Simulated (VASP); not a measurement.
Calculation: PBEsol GGA, VASP's PBE PAW potentials (set 64) (plane waves; VASP 6.6.1). For the alloy's cell: Numerical set-up: 520 eV cut-off, 8×8×8 Γ-centred mesh, tetrahedra with Blöchl corrections, potentials Zr_sv C Ta_pv.

```json
[
 {"end member": "TaC (rock salt)", "E (eV/atom)": "-11.7604", "V (Å³/atom)": "10.97", "gap (eV)": "0.00"},
 {"end member": "ZrC (rock salt)", "E (eV/atom)": "-10.2863", "V (Å³/atom)": "12.75", "gap (eV)": "0.00"}
]
```

An ordered cell with a fraction 0.75 of the second end member relaxes to

```cif
data_C4TaZr3
_chemical_formula_sum 'Zr3 C4 Ta1'
_space_group_name_H-M_alt 'Pm-3m'
_space_group_IT_number 221
_space_group_name_Hall '-P 4 2 3'
_cell_length_a 4.60614
_cell_length_b 4.60614
_cell_length_c 4.60614
_cell_angle_alpha 90.000
_cell_angle_beta 90.000
_cell_angle_gamma 90.000
loop_
_atom_site_label
_atom_site_type_symbol
_atom_site_symmetry_multiplicity
_atom_site_Wyckoff_symbol
_atom_site_fract_x
_atom_site_fract_y
_atom_site_fract_z
_atom_site_occupancy
Zr1 Zr 3 c 0.00000 0.50000 0.50000 1
C1 C 3 d 0.00000 0.00000 0.50000 1
C2 C 1 b 0.50000 0.50000 0.50000 1
Ta1 Ta 1 a 0.00000 0.00000 0.00000 1
```

Unless said otherwise, spin-orbit coupling is left out, though it shifts the bands of the heavy elements here.

Question: Estimate the mixing energy, the deviation from a linear volume and the gap.

Answer: Its energy is -10.6684 eV/atom, so the mixing energy is -14 meV/atom. The volume of 12.22 Å³/atom lies -0.7 % from the linear mean. The cell is without a gap at this level.
